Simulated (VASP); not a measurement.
```
CELL_PARAMETERS angstrom
      0.00000     3.03117     3.03117
      3.03117     0.00000     3.03117
      3.03117     3.03117     0.00000
ATOMIC_POSITIONS crystal
  Sr 0.00000 0.00000 0.00000
  S  0.50000 0.50000 0.50000
```

Computed with PBE GGA, VASP's PBE PAW potentials (set 64) (plane waves; VASP 6.6.1). Numerical set-up: 480 eV cut-off, 8×8×8 Γ-centred mesh, Gaussian smearing of 0.050 eV, potentials Sr_sv S.

Energy and stress use the plane-wave basis of the starting cell.

Q: The ions, cell shape and volume at an external pressure of 10.0 GPa are relaxed. Predict the relaxed structure.

A: 
```
CELL_PARAMETERS angstrom
      0.00000     2.88499     2.88499
      2.88499     0.00000     2.88499
      2.88499     2.88499     0.00000
ATOMIC_POSITIONS crystal
  Sr 0.00000 0.00000 0.00000
  S  0.50000 0.50000 0.50000
```
Space group Fm-3m (225), at a tolerance of 0.03 Å.

Q: How do energy and volume change from the first to the last step?

A: The energy (σ→0) changes by +104.4 meV/atom and the volume by -13.8 %, in 5 ionic steps.

The compound is SrS in the rock salt structure. This run relaxes it under an external pressure of 10 GPa. Symmetry was kept, so distortions that lower it aren't found.
